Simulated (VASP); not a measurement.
VASP runs on HfN (rock salt) share one base input (PBE GGA, plane waves, VASP's PBE PAW potentials (set 64)) and change the settings named in each case.

**INCAR**
```
ALGO  =  Normal
EDIFF  =  1E-6
ENCUT  =  520
GGA  =  PE
ISIF  =  2
ISMEAR  =  1
LASPH  =  .True.
LCHARG  =  .False.
LMAXMIX  =  6
LREAL  =  .False.
LWAVE  =  .False.
NELM  =  100
PREC  =  Accurate
SIGMA  =  0.1
SYSTEM  =  HfN
```

KPOINTS:
```
Automatic mesh
0
Gamma
13 13 13
0 0 0
```

POSCAR:
```
HfN
1
    0.0000000000     2.3169080000     2.2209960000
    2.2507920000     0.0000000000     2.2209960000
    2.2507920000     2.3169080000     0.0000000000
Hf N
1 1
Direct
  0.0000000000   0.0000000000   0.0000000000
  0.4782770000   0.5217230000   0.5217230000
```

POTCAR, in this order: Hf_pv N (PBE.64 set). Program: vasp_std.

```json
[
 {"change": "base run", "E(σ→0) (eV/atom)": "-10.8322", "largest force (eV/Å)": "1.199", "−TS (eV)": "-0.0001"},
 {"change": "ISMEAR = 0, NELECT = 14.5, SIGMA = 0.05", "E(σ→0) (eV/atom)": "-12.8311", "largest force (eV/Å)": "1.161", "−TS (eV)": "-0.0006"},
 {"change": "ISMEAR = 0, NELECT = 14.9, SIGMA = 0.05", "E(σ→0) (eV/atom)": "-11.2496", "largest force (eV/Å)": "1.225", "−TS (eV)": "-0.0003"},
 {"change": "ISMEAR = 0, NELECT = 14.98, SIGMA = 0.05", "E(σ→0) (eV/atom)": "-10.9161", "largest force (eV/Å)": "1.196", "−TS (eV)": "-0.0009"},
 {"change": "ISMEAR = 0, NELECT = 15.02, SIGMA = 0.05", "E(σ→0) (eV/atom)": "-10.7481", "largest force (eV/Å)": "1.202", "−TS (eV)": "-0.0009"},
 {"change": "ISMEAR = 0, NELECT = 15.1, SIGMA = 0.05", "E(σ→0) (eV/atom)": "-10.4099", "largest force (eV/Å)": "1.203", "−TS (eV)": "-0.0010"},
 {"change": "ISMEAR = 0, NELECT = 15.5, SIGMA = 0.05", "E(σ→0) (eV/atom)": "-8.6703", "largest force (eV/Å)": "1.093", "−TS (eV)": "-0.0009"}
]
```
 Charged cells carry a uniform compensating background. Their total energies depend on the arbitrary zero of the average potential, so the changes with NELECT don't show which charge is more stable. Unless said otherwise, spin-orbit coupling is left out, though it shifts the bands of the heavy elements here.

Left out are runs that ran out of time, are held back, or changed the cell or the kind of run, fixed moments of cells without a moment, rows past the twelfth, gaps on odd meshes, pressures of charged cells and columns that move by less than the noise.

The compound is HfN in the rock salt structure. The cell was not relaxed at this level, it is distorted from the ideal structure. The electron count is odd and the run is not spin-polarised, which forces a metal.
